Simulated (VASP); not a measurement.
Method: PBE GGA, VASP's PBE PAW potentials (set 64) (plane waves; VASP 6.6.1).

A VASP calculation is set up with these files.

File KPOINTS:
```
Automatic mesh
0
Gamma
4 8 1
0 0 0
```

### INCAR
```
# general
SYSTEM   =  PbO2(110) slab
PREC     =  Normal
ENCUT    =  450
LREAL    =  Auto
LASPH    =  T

# electronic loop
EDIFF    =  1E-5
NELM     =  100
NELMIN   =  4
ALGO     =  Normal
LMAXMIX  =  4

# smearing
ISMEAR   =  1
SIGMA    =  0.1

# functional
GGA      =  PE

# ions
IBRION   =  2
NSW      =  120
ISIF     =  2
EDIFFG   =  -0.03

# output
LWAVE    =  T
LCHARG   =  F

# other
LDIPOL   =  T
IDIPOL   =  3
DIPOL    =  0.5 0.5 0.5
```

**POSCAR**
```
PbO2(110) slab
1
    7.1889432270     0.0000000000     0.0000000000
    0.0000000000     3.4476588339     0.0000000000
    0.0000000000     0.0000000000    29.7509238720
O Pb
16 8
Direct
  0.2500000000   0.0000000000   0.2736187826
  0.7500000000   0.0000000000   0.3923143528
  0.5648086224   0.5000000000   0.3177087238
  0.9351913776   0.5000000000   0.3177087238
  0.2500000000   0.0000000000   0.3661949648
  0.2500000000   0.0000000000   0.5140665547
  0.0568749902   0.5000000000   0.4395369983
  0.4431250098   0.5000000000   0.4395369983
  0.7500000000   0.0000000000   0.4859334453
  0.7500000000   0.0000000000   0.6338050352
  0.5568749902   0.5000000000   0.5604630017
  0.9431250098   0.5000000000   0.5604630017
  0.2500000000   0.0000000000   0.6076856472
  0.0648086224   0.5000000000   0.6822912762
  0.4351913776   0.5000000000   0.6822912762
  0.7500000000   0.0000000000   0.7263812174
  0.7500000000   0.0000000000   0.3215383823
  0.2500000000   0.5000000000   0.3162984861
  0.2500000000   0.0000000000   0.4395195246
  0.7500000000   0.5000000000   0.4400830989
  0.7500000000   0.0000000000   0.5604804754
  0.2500000000   0.5000000000   0.5599169011
  0.2500000000   0.0000000000   0.6784616177
  0.7500000000   0.5000000000   0.6837015139
```

POTCAR, in this order: O Pb_d (PBE.64 set). Program: vasp_std.

The run wrote:

File OSZICAR:
```
...
DAV:   4    -0.125810633127E+03    0.46118E-04   -0.22682E-04  5012   0.999E-02    0.409E-02
DAV:   5    -0.125810643081E+03   -0.99541E-05   -0.11649E-04  4620   0.777E-02    0.103E-02
DAV:   6    -0.125810647600E+03   -0.45187E-05   -0.37047E-05  3716   0.310E-02
  16 F= -.12581065E+03 E0= -.12581458E+03  d E =-.993459E-02
       N       E                     dE             d eps       ncg     rms          rms(c)
DAV:   1    -0.125809888168E+03    0.75491E-03   -0.18445E+00  3804   0.384E+00    0.177E-01
DAV:   2    -0.125814142112E+03   -0.42539E-02   -0.45659E-02  5264   0.893E-01    0.114E-01
DAV:   3    -0.125814071029E+03    0.71083E-04   -0.10002E-03  5684   0.206E-01    0.843E-02
DAV:   4    -0.125814050108E+03    0.20921E-04   -0.33704E-04  5352   0.104E-01    0.588E-02
DAV:   5    -0.125814076590E+03   -0.26482E-04   -0.19276E-04  4720   0.116E-01    0.132E-02
DAV:   6    -0.125814086394E+03   -0.98034E-05   -0.69419E-05  4088   0.371E-02
  17 F= -.12581409E+03 E0= -.12581805E+03  d E =-.343879E-02
       N       E                     dE             d eps       ncg     rms          rms(c)
DAV:   1    -0.125773727740E+03    0.40349E-01   -0.16547E+01  3816   0.116E+01    0.577E-01
DAV:   2    -0.125821972033E+03   -0.48244E-01   -0.51586E-01  5376   0.303E+00    0.354E-01
DAV:   3    -0.125821272179E+03    0.69985E-03   -0.81308E-03  5716   0.663E-01    0.250E-01
DAV:   4    -0.125820956515E+03    0.31566E-03   -0.27676E-03  5576   0.311E-01    0.190E-01
DAV:   5    -0.125820989307E+03   -0.32792E-04   -0.21180E-03  5024   0.409E-01    0.385E-02
DAV:   6    -0.125821087759E+03   -0.98451E-04   -0.70837E-04  4828   0.119E-01    0.280E-02
DAV:   7    -0.125821089319E+03   -0.15607E-05   -0.51190E-05  4020   0.462E-02
  18 F= -.12582109E+03 E0= -.12582511E+03  d E =-.104417E-01
       N       E                     dE             d eps       ncg     rms          rms(c)
DAV:   1    -0.125604157570E+03    0.21693E+00   -0.66296E+01  3852   0.234E+01    0.116E+00
DAV:   2    -0.125820604030E+03   -0.21645E+00   -0.22718E+00  5228   0.581E+00    0.699E-01
DAV:   3    -0.125818269562E+03    0.23345E-02   -0.38851E-02  5520   0.119E+00    0.465E-01
DAV:   4    -0.125817680552E+03    0.58901E-03   -0.10594E-02  5632   0.600E-01    0.374E-01
DAV:   5    -0.125816931175E+03    0.74938E-03   -0.78095E-03  5176   0.700E-01    0.715E-02
DAV:   6    -0.125817348552E+03   -0.41738E-03   -0.27108E-03  4796   0.224E-01    0.558E-02
DAV:   7    -0.125817372444E+03   -0.23892E-04   -0.16840E-04  5012   0.678E-02    0.331E-02
DAV:   8    -0.125817377175E+03   -0.47313E-05   -0.47447E-05  4172   0.406E-02
  19 F= -.12581738E+03 E0= -.12582143E+03  d E =-.672958E-02
       N       E                     dE             d eps       ncg     rms          rms(c)
DAV:   1    -0.125744417035E+03    0.72955E-01   -0.27206E+01  3784   0.148E+01    0.707E-01
DAV:   2    -0.125823623316E+03   -0.79206E-01   -0.83782E-01  5388   0.382E+00    0.434E-01
DAV:   3    -0.125822510009E+03    0.11133E-02   -0.13323E-02  5564   0.747E-01    0.302E-01
DAV:   4    -0.125822260238E+03    0.24977E-03   -0.43097E-03  5840   0.425E-01    0.241E-01
DAV:   5    -0.125822008016E+03    0.25222E-03   -0.32178E-03  5080   0.423E-01    0.511E-02
DAV:   6    -0.125822182331E+03   -0.17432E-03   -0.11249E-03  4676   0.137E-01    0.345E-02
DAV:   7    -0.125822194068E+03   -0.11737E-04   -0.77767E-05  4564   0.575E-02    0.218E-02
DAV:   8    -0.125822196618E+03   -0.25498E-05   -0.17360E-05  2648   0.283E-02
  20 F= -.12582220E+03 E0= -.12582624E+03  d E =-.115490E-01
       N       E                     dE             d eps       ncg     rms          rms(c)
DAV:   1    -0.125815116772E+03    0.70773E-02   -0.43164E+00  3776   0.600E+00    0.367E-01
DAV:   2    -0.125827547814E+03   -0.12431E-01   -0.12723E-01  5212   0.139E+00    0.324E-01
DAV:   3    -0.125826118375E+03    0.14294E-02   -0.85586E-03  5536   0.559E-01    0.177E-01
DAV:   4    -0.125825838536E+03    0.27984E-03   -0.10693E-03  5252   0.193E-01    0.843E-02
DAV:   5    -0.125825906663E+03   -0.68126E-04   -0.75836E-04  4820   0.127E-01    0.210E-02
DAV:   6    -0.125825923620E+03   -0.16957E-04   -0.13026E-04  4368   0.463E-02    0.164E-02
DAV:   7    -0.125825927565E+03   -0.39452E-05   -0.91413E-06  2412   0.157E-02
  21 F= -.12582593E+03 E0= -.12583002E+03  d E =-.373095E-02
       N       E                     dE             d eps       ncg     rms          rms(c)
DAV:   1    -0.125822929969E+03    0.29937E-02   -0.16001E+00  3776   0.365E+00    0.221E-01
DAV:   2    -0.125827477727E+03   -0.45478E-02   -0.46407E-02  5224   0.828E-01    0.203E-01
DAV:   3    -0.125826907255E+03    0.57047E-03   -0.32037E-03  5548   0.340E-01    0.111E-01
DAV:   4    -0.125826806456E+03    0.10080E-03   -0.39519E-04  4888   0.117E-01    0.521E-02
DAV:   5    -0.125826852104E+03   -0.45648E-04   -0.29777E-04  4620   0.736E-02    0.139E-02
DAV:   6    -0.125826861196E+03   -0.90914E-05   -0.47756E-05  3640   0.285E-02
  22 F= -.12582686E+03 E0= -.12583098E+03  d E =-.466458E-02
       N       E                     dE             d eps       ncg     rms          rms(c)
DAV:   1    -0.125810148412E+03    0.16704E-01   -0.63872E+00  3792   0.729E+00    0.450E-01
DAV:   2    -0.125828908220E+03   -0.18760E-01   -0.19033E-01  5224   0.171E+00    0.414E-01
DAV:   3    -0.125826583579E+03    0.23246E-02   -0.13796E-02  5540   0.697E-01    0.222E-01
DAV:   4    -0.125826127698E+03    0.45588E-03   -0.15985E-03  5296   0.236E-01    0.105E-01
DAV:   5    -0.125826203437E+03   -0.75740E-04   -0.11518E-03  4860   0.159E-01    0.276E-02
DAV:   6    -0.125826239186E+03   -0.35749E-04   -0.20135E-04  4568   0.566E-02    0.214E-02
DAV:   7    -0.125826247980E+03   -0.87939E-05   -0.14668E-05  2632   0.198E-02
  23 F= -.12582625E+03 E0= -.12583039E+03  d E =-.405136E-02
       N       E                     dE             d eps       ncg     rms          rms(c)
DAV:   1    -0.125820223439E+03    0.60157E-02   -0.28458E+00  3752   0.485E+00    0.285E-01
DAV:   2    -0.125828066990E+03   -0.78436E-02   -0.79584E-02  5248   0.106E+00    0.260E-01
DAV:   3    -0.125827167691E+03    0.89930E-03   -0.42405E-03  5616   0.412E-01    0.147E-01
DAV:   4    -0.125826965500E+03    0.20219E-03   -0.69133E-04  5236   0.159E-01    0.676E-02
DAV:   5    -0.125827070174E+03   -0.10467E-03   -0.49575E-04  4644   0.911E-02    0.186E-02
DAV:   6    -0.125827079608E+03   -0.94335E-05   -0.86938E-05  4128   0.443E-02
  24 F= -.12582708E+03 E0= -.12583121E+03  d E =-.488299E-02
       N       E                     dE             d eps       ncg     rms          rms(c)
DAV:   1    -0.125826824099E+03    0.24608E-03   -0.58139E-01  3732   0.233E+00    0.116E-01
DAV:   2    -0.125828230693E+03   -0.14066E-02   -0.14913E-02  5496   0.511E-01    0.883E-02
DAV:   3    -0.125828163487E+03    0.67206E-04   -0.61404E-04  5708   0.147E-01    0.624E-02
DAV:   4    -0.125828116683E+03    0.46804E-04   -0.12225E-04  4200   0.645E-02    0.304E-02
DAV:   5    -0.125828127628E+03   -0.10945E-04   -0.11304E-04  4004   0.523E-02    0.816E-03
DAV:   6    -0.125828129538E+03   -0.19097E-05   -0.18561E-05  2784   0.224E-02
  25 F= -.12582813E+03 E0= -.12583223E+03  d E =-.104993E-02
       N       E                     dE             d eps       ncg     rms          rms(c)
DAV:   1    -0.125827929737E+03    0.19789E-03   -0.24667E-01  3744   0.152E+00    0.761E-02
DAV:   2    -0.125828518838E+03   -0.58910E-03   -0.62835E-03  5420   0.327E-01    0.542E-02
DAV:   3    -0.125828498113E+03    0.20725E-04   -0.24046E-04  4780   0.883E-02    0.406E-02
DAV:   4    -0.125828478910E+03    0.19204E-04   -0.51356E-05  3212   0.454E-02    0.198E-02
DAV:   5    -0.125828484431E+03   -0.55208E-05   -0.54952E-05  3496   0.350E-02
  26 F= -.12582848E+03 E0= -.12583257E+03  d E =-.140482E-02
```

**OUTCAR**
```
------------------------ aborting loop because EDIFF is reached ----------------------------------------
  FORCE on cell =-STRESS in cart. coord.  units (eV):
  Direction    XX          YY          ZZ          XY          YZ          ZX
  --------------------------------------------------------------------------------------
  Total       -0.9485833     -9.2855272     -2.8648727      0.0000000      0.0000000     -0.0000000
  in kB       -2.0610867    -20.1756417     -6.2248103      0.0000000      0.0000000     -0.0000000
  external PRESSURE =      -9.4871796 kB  Pullay stress =       0.0000000 kB
  volume of cell :      737.38
      direct lattice vectors                 reciprocal lattice vectors
     7.188943227  0.000000000  0.000000000     0.139102503  0.000000000  0.000000000
     0.000000000  3.447658834  0.000000000     0.000000000  0.290051901  0.000000000
     0.000000000  0.000000000 29.750923872     0.000000000  0.000000000  0.033612402
 POSITION                                       TOTAL-FORCE (eV/Angst)
 -----------------------------------------------------------------------------------
      1.79724      0.00000      8.02921         0.000000      0.000000      0.017411
      5.39171      0.00000     11.77587         0.000000     -0.000000      0.014040
      4.06281      1.72383      9.29612        -0.003982     -0.000000     -0.005803
      6.72060      1.72383      9.29612         0.003982     -0.000000     -0.005803
      1.79724      0.00000     10.78548         0.000000     -0.000000     -0.001673
      1.79724      0.00000     15.20390        -0.000000     -0.000000     -0.020650
      0.40408      1.72383     13.06383        -0.009524     -0.000000     -0.021339
      3.19039      1.72383     13.06383         0.009524      0.000000     -0.021339
      5.39171      0.00000     14.54702         0.000000     -0.000000      0.020650
      5.39171      0.00000     18.96544         0.000000     -0.000000      0.001673
      3.99855      1.72383     16.68710        -0.009524     -0.000000      0.021339
      6.78486      1.72383     16.68710         0.009524     -0.000000      0.021339
      1.79724      0.00000     17.97505         0.000000     -0.000000     -0.014040
      0.46834      1.72383     20.45480        -0.003982     -0.000000      0.005803
      3.12613      1.72383     20.45480         0.003982      0.000000      0.005803
      5.39171      0.00000     21.72172         0.000000     -0.000000     -0.017411
      5.39171      0.00000      9.63357         0.000000     -0.000000      0.014764
      1.79724      1.72383      9.28970         0.000000      0.000000      0.003943
      1.79724      0.00000     12.96402         0.000000     -0.000000     -0.011126
      5.39171      1.72383     13.20303         0.000000     -0.000000      0.007076
      5.39171      0.00000     16.78690         0.000000     -0.000000      0.011126
      1.79724      1.72383     16.54789        -0.000000      0.000000     -0.007076
      1.79724      0.00000     20.11735        -0.000000     -0.000000     -0.014764
      5.39171      1.72383     20.46123        -0.000000     -0.000000     -0.003943
 -----------------------------------------------------------------------------------
    total drift:                                0.000000      0.000000     -0.000000
  FREE ENERGIE OF THE ION-ELECTRON SYSTEM (eV)
  ---------------------------------------------------
  free  energy   TOTEN  =      -125.8284844307 eV

  energy  without entropy=     -125.8407546898  energy(sigma->0) =     -125.83257452

 reached required accuracy - stopping structural energy minimisation
```
(Selected blocks of OUTCAR.)

### CONTCAR
```
PbO2(110) slab
   1.00000000000000
     7.1889432270000002    0.0000000000000000    0.0000000000000000
     0.0000000000000000    3.4476588338999998    0.0000000000000000
     0.0000000000000000    0.0000000000000000   29.7509238720000013
  O               Pb
    16     8
Direct
     0.2500000000000000    0.0000000000000000    0.2698808648536676
     0.7500000000000000    0.0000000000000000    0.3958152718919844
     0.5651471331467283    0.5000000000000000    0.3124650317148989
     0.9348528668532717    0.5000000000000000    0.3124650317148989
     0.2500000000000000    0.0000000000000000    0.3625259310218989
     0.2500000000000000    0.0000000000000000    0.5110396182305450
     0.0562086066259863    0.5000000000000000    0.4391066144581489
     0.4437913933740137    0.5000000000000000    0.4391066144581489
     0.7500000000000000    0.0000000000000000    0.4889603817694550
     0.7500000000000000    0.0000000000000000    0.6374740689781010
     0.5562086066259863    0.5000000000000000    0.5608933855418510
     0.9437913933740137    0.5000000000000000    0.5608933855418510
     0.2500000000000000    0.0000000000000000    0.6041847281080156
     0.0651471331467282    0.5000000000000000    0.6875349682851012
     0.4348528668532717    0.5000000000000000    0.6875349682851012
     0.7500000000000000    0.0000000000000000    0.7301191351463325
     0.7500000000000000    0.0000000000000000    0.3238075605807769
     0.2500000000000000    0.5000000000000000    0.3122489877056926
     0.2500000000000000    0.0000000000000000    0.4357518504854483
     0.7500000000000000    0.5000000000000000    0.4437856897860038
     0.7500000000000000    0.0000000000000000    0.5642481495145518
     0.2500000000000000    0.5000000000000000    0.5562143102139961
     0.2500000000000000    0.0000000000000000    0.6761924394192231
     0.7500000000000000    0.5000000000000000    0.6877510122943076
```

At this cut-off the stress carries a Pulay error, which pulls relaxed volumes low.

The cell is a thin slab with vacuum, built from PbO2 (rutile): (110) face.
